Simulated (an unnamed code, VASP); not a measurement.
## Cross-check of HfO2 between VASP and the unnamed code

Wanted: the spread between two codes on one cell, functional and k mesh. The cell is taken from a series of runs on this material, whose earlier steps may have relaxed, scaled, displaced or heated it; both programs get it as it stands.

Calculated with the unnamed code; plane waves, with VASP 6.6.1 beside it; PBE.

## (1) The starting structure

The cell holds 3 atoms: 1 Hf and 2 O. Its edges and angles: a = 3.025 Å, b = 3.095 Å, c = 28.700 Å, α = 90.0°, β = 90.0°, γ = 119.3°. Vacuum lies along c.

## (2) the unnamed code: zone-centre phonons, PBE, pair 1

The unnamed code runs on its PAW soft_1 files.

Second derivatives magnify differences that forces hide, and they need a tight electronic threshold.

Input file input.yaml:

```yaml
crystal:
  lattice:
    - [3.0246007359, 0.0, 0.0]
    - [-1.512300368, 2.7003928594, 0.0]
    - [0.0, 0.0, 28.7]
  atoms:
    - { symbol: Hf, position: [0.3342663307, 0.6685326614, 0.3484320557] }
    - { symbol: O, position: [0.666200168, 0.332400336, 0.3893013076] }
    - { symbol: O, position: [0.666200168, 0.332400336, 0.3075628038] }
  periodic: [true, true, false]
kpoints:
  mp_grid: { grid: [12, 12, 1] }
hamiltonian:
  xc: pbe
  pseudopotentials: { kind: paw, paw: { folder: soft_1 } }
scf:
  occupations: { method: fixed }
output:
  eigenvalues: true
phonons:
  method: dfpt
```

On the command line:

```bash
$ dft run input.yaml --threads 4 --pin off --max-ram 16384MiB --backend cpu --events-out ev --progress --plain --runs-dir out
```

Numbers of over 12 decimals in the logs are rounded to 6 here.

Output:

```text
Warning: crystal.symmetry: narrowed to the stabiliser of the run's FFT grids — unitary ops 4 → 2. A phonons.method: dfpt run fills in the rows of the dynamical matrix that it does not solve by its symmetry operations, which is exact only for operations that map its FFT grids onto themselves: filled in by any other, the frequencies could depend on the order in which like atoms are typed, or, by more than the grids' own error, on where the crystal sits among the grids' points. Excluded: 2 operations. The run can therefore solve more perturbations, solve them on more k-points, or both, and cost more. [rest of the remark cut]
Engine: dft, aarch64-unknown-linux-gnu
Pseudopotentials: kind: paw
Pseudopotential: Hf, paw, valence charge 26, recommended cutoff 420 eV (normal), soft_1/Hf.paw
Pseudopotential: O, paw, valence charge 6, recommended cutoff 420 eV (normal), soft_1/O.paw
Functional definition: PBE
  parameter kappa = 0.804
  parameter beta = 0.066725
  exchange = pbe_x(kappa = kappa, mu = beta*pi^2/3)
  correlation = pbe_c(beta = beta)
Crystal: 3 atoms, lattice volume = 234.410 Å³
Basis set: ecut = 420 eV, 4543 PW (Γ), exchange–correlation on 48×48×384 points (8 copies of the dense FFT grid, shifted against one another)
Bands: 23, of which v1, the nominal top of the filled ones, is band 19 counted from 1 (18 counted from 0)
Symmetry: 4 space group operations
k-points: 43 of 144 (irreducible under 2 space group operations, time reversal used)
Non-local potential: Hf, projectors of the file, l = 0: 3, l = 1: 2, l = 2: 2, l = 3: 3
Non-local potential: O, projectors of the file, l = 0: 2, l = 1: 2, l = 2: 1
PAW form: soft (Blöchl's): semilocal exchange-correlation on the pseudo side does not see the compensation charge
PAW one-centre angular grid: Hf, 590 points (default); XC on 64 Gauss nodes
PAW one-centre angular grid: O, 110 points (default); XC on 64 Gauss nodes
Initial density: superposition of atomic densities (neutral atoms: chi_scale 0, normalization atom)
Initial wavefunctions: pseudopotential atomic-orbital guess
Functional: x = pbe(κ = 0.804, μ = 0.219515), c = pbe(β = 0.066725)
SCF iter   1: F=—  HF=-16864.040789 eV  |F-HF|=—  |Δ(HF+E_count)|=         —  Δρ=7.56e-2  dr2=1.52e1  ethr=3.10e-3  ⟨swp⟩=7.3  Hψ=5543  notcnv=0  defer=70
preconditioner: auto → Resta (q_TF=auto, 2.015 Å⁻¹)  ε∞=1.7  [insulator: Δε(μ)=5.391 eV  Ē_g=17.822 eV  n_scr=18 (ndim 8)  ℏωp=14.6 eV  f_vac=0.806  ε∞_Penn≈1.7  vacuum switching on, ρ_ref=2.3e-2 e/Å³]
SCF iter   2: F=—  HF=-16861.408966 eV  |F-HF|=—  |Δ(HF+E_count)|=    2.63e0  Δρ=5.67e-2  dr2=5.88e0  ethr=3.10e-3  ⟨swp⟩=5.3  Hψ=3717  notcnv=0  defer=57
SCF iter   3: F=—  HF=-16860.216101 eV  |F-HF|=—  |Δ(HF+E_count)|=    1.19e0  Δρ=1.23e-2  dr2=2.98e-1  ethr=3.10e-3  ⟨swp⟩=4.2  Hψ=2915  notcnv=0  defer=72
SCF iter   4: F=—  HF=-16860.186178 eV  |F-HF|=—  |Δ(HF+E_count)|=   2.99e-2  Δρ=4.57e-3  dr2=6.12e-2  ethr=7.84e-4  ⟨swp⟩=4.0  Hψ=2704  notcnv=0  defer=79
SCF iter   5: F=—  HF=-16860.168098 eV  |F-HF|=—  |Δ(HF+E_count)|=   1.81e-2  Δρ=1.61e-3  dr2=1.02e-2  ethr=1.61e-4  ⟨swp⟩=3.0  Hψ=2236  notcnv=0  defer=86
SCF iter   6: F=—  HF=-16860.166094 eV  |F-HF|=—  |Δ(HF+E_count)|=   2.00e-3  Δρ=3.95e-4  dr2=2.80e-4  ethr=2.69e-5  ⟨swp⟩=3.2  Hψ=2143  notcnv=0  defer=86
SCF iter   7: F=—  HF=-16860.166063 eV  |F-HF|=—  |Δ(HF+E_count)|=   3.04e-5  Δρ=1.16e-4  dr2=2.38e-5  ethr=7.37e-7  ⟨swp⟩=3.8  Hψ=2533  notcnv=0  defer=86
SCF iter   8: F=—  HF=-16860.166069 eV  |F-HF|=—  |Δ(HF+E_count)|=   5.76e-6  Δρ=4.22e-5  dr2=4.57e-6  ethr=6.25e-8  ⟨swp⟩=3.2  Hψ=2330  notcnv=0  defer=86
SCF iter   9: F=—  HF=-16860.166070 eV  |F-HF|=—  |Δ(HF+E_count)|=   1.30e-6  Δρ=7.30e-6  dr2=9.34e-8  ethr=1.20e-8  ⟨swp⟩=3.7  Hψ=2284  notcnv=0  defer=86
SCF iter  10: F=—  HF=-16860.166110 eV  |F-HF|=—  |Δ(HF+E_count)|=   3.92e-5  Δρ=1.16e-6  dr2=1.63e-9  ethr=2.46e-10  ⟨swp⟩=3.3  Hψ=2181  notcnv=0  defer=84
SCF iter  11: F=-16860.166110 eV  HF=-16860.166110 eV  |F-HF|=3.64e-12  |Δ(HF+E_count)|=  5.46e-10  Δρ=1.95e-7  dr2=5.41e-11  ethr=1.00e-12  ⟨swp⟩=17.7  Hψ=12103  notcnv=0
SCF 1 converged in 11 iterations: F = -16860.166110 eV  dr2 = 5.41e-11
  greatest PAW one-centre occupation: 0.999 electrons in one spin orbital (limit 2), on the Hf atom at site 0 (counted from 0), in its partial waves of l = 0
DFPT response loops at Γ: preconditioner auto → none (the input reference at scf.mixing.eps_inf says where Resta's filter doesn't serve); β = 0.50; Broyden in place of MSR1
SCF converged after 11 iterations
Free energy (F): -16860.166110 eV
Harris-Foulkes:  -16860.166110 eV  (|F-HF|=3.64e-12)
Internal energy: -16860.166110 eV  (E = F + TS)
E sigma→0 (E₀):  -16860.166110 eV
Fermi energy:    -8.293002 eV
--- Per-component energies (eV) ---
  E_band       = -859.237448
  E_kinetic    = 744.037444
  E_local      = -107026.126571  (includes V_loc(G=0)·N_el)
  E_nonlocal   = 167.533724
  E_hartree    = 52921.358000
  E_xc         = -409.882436
  E_vxc        = -437.682528  (∫ρ·V_xc dr)
  E_paw        = -8024.734265  (= ΣΔE_a)
  E_vpaw       = -149.715785  (= ΣTr[D̂ρ^β])
  E_aug_tail   = 0.001560  (compensation charges beyond the density's cutoff)
  E_ewald      = 44767.646434
  E_smearing   = -0.000000  (= −TS)
  E_closure    = -0.000000  (closes the sum)
  Σ components = -16860.166110   (vs F -16860.166110, Δ=0.00e0)
--- Band table (eV; the first three rows and the last of 43) ---
  k-point 0: bands = [... 15 lower, -11.1602, -9.9824, -9.8643, -8.5293, -4.5313, -2.7224, -2.2719, -1.8242]
  k-point 1: bands = [... 15 lower, -11.0584, -10.0969, -9.9510, -8.4645, -4.4760, -2.8915, -1.8786, -1.7846]
  k-point 2: bands = [... 15 lower, -10.7808, -10.3558, -10.1757, -8.3692, -4.8873, -2.1847, -1.8329, -1.6506]
  k-point 42: bands = [... 15 lower, -11.2491, -10.1639, -10.0569, -8.4108, -6.1609, -2.0859, -0.9854, 0.0983]
--- Phonons (Γ-DFPT): 9 representative perturbations + reference, on 43 of 144 k-points (Σ response iterations 40) ---
  ASR residual: 1.698e-4 → 0.000e0 eV/Å²; symmetrization residual: 4.040e-6 eV/Å²
  The last average, over the group as it would stand without the narrowing to the FFT grids, took up to 4.438e-6 eV/Å² of the zone centre's force constants
  ASR residual per site (eV/Å²): 7.30e-5 1.70e-4 1.69e-4
  Γ frequencies (cm⁻¹): -129.84 -128.28 0.00 0.00 0.00 381.18 383.79 559.76 684.89
  non-analytic LO–TO correction: not included (Born effective charges unavailable; polar crystals: no LO–TO splitting at Γ)
```

It took 64 s on 4 threads of Arm Neoverse V2, shared host; peak memory 1.1 GiB.

Reading the cycles: dr2 is the Hartree energy of the density residual (eV), the measure of convergence; HF is the Harris–Foulkes estimate of the energy, which meets the free energy F at convergence.

(Part 1 of 3 ends here.)

[Lines on the potential files, build, host, timing and source positions are cut from VASP's logs without a mark.]

[Logs are printed without paths, hosts, clocks, repeated set-up lines and the standing remarks that a program may print on its own settings, such as how far it seeks lower states.]

[Hosts, paths, dates, database ids (printed as entryN), source tags and the programs' standing remarks are cut or masked in the printed files.]

[VASP runs that did not converge can be left out without a line of their own.]
